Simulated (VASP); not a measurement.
## ZrPbO₃ (space group Amm2): computed properties

These are PBEsol GGA, VASP's PBE PAW potentials (set 64) (plane waves; VASP 6.6.1) values and carry that method's errors.

* **space group**: Amm2 (38)
* **cell**: a = 4.118 Å, b = 5.866 Å, c = 5.996 Å, α = β = γ = 90.00°
* **volume per atom**: 14.49 Å³/atom
* **band gap (over mesh and band path)**: 2.59 eV
* **smallest direct gap (over mesh and band path)**: 2.83 eV
* **band-edge character**: indirect, Z to S
* **density**: 7.94 g/cm³
* **mean ε∞ (DFPT)**: 6.10
* **mean ε∞ (independent particles)**: 6.40
* **optical Γ-point spectrum**: 71i, 73, 139, 175, 195, 196, 212, 254, 299, 504, 544, 557 cm⁻¹

```
PbZrO3
1.0
    4.11843     0.00000     0.00000
    0.00000     2.93319     2.99776
    0.00000    -2.93319     2.99776
Zr Pb O
1 1 3
Cartesian
  2.05922   0.00000   3.04585
  0.00000   0.00000   5.69730
  2.05922  -1.56232   1.77196
  2.05922   1.56232   1.77196
  0.00000   0.00000   3.34316
```

Unless said otherwise, spin-orbit coupling is left out, though it shifts the bands of the heavy elements here.

The structure comes from a computed database's ZrPbO3 entry (Amm2); how it stands against other phases isn't given here. It was relaxed first, which changed the volume by -5 %. Symmetry was kept in the relaxation. The imaginary Γ-point mode (71i cm⁻¹) shows that this structure is a saddle point, not a minimum, so a static dielectric constant from its harmonic phonons would have no physical meaning.
